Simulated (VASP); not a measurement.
OSZICAR of a VASP run on MoTe₂:

OSZICAR:
```
       N       E                     dE             d eps       ncg     rms          rms(c)
DAV:   1    -0.359483438440E+02   -0.35948E+02   -0.22607E-03  1265   0.427E-01    0.215E-02
DAV:   2    -0.359483408193E+02    0.30247E-05   -0.13572E-04  1364   0.475E-02    0.263E-02
DAV:   3    -0.359483358055E+02    0.50137E-05   -0.20326E-05  1195   0.196E-02    0.401E-03
DAV:   4    -0.359483356832E+02    0.12237E-06   -0.26395E-06   999   0.683E-03
   1 F= -.38812798E+02 E0= -.38812798E+02  d E =-.121933E-23
```

Problem. Which electronic solver shows in the log?

Solution. It is blocked Davidson (ALGO = Normal, or the opening steps of other solvers). The INCAR had ALGO = Normal.

Problem. Can the final energy be trusted as converged?

Solution. The run converged. It stopped with EDIFF = 1E-6, NELM = 100 (PBE GGA with D3 dispersion (Becke-Johnson damping), plane waves, VASP's PBE PAW potentials (set 64)).

The cell is a sheet with vacuum, built from MoTe2 (2H layered).
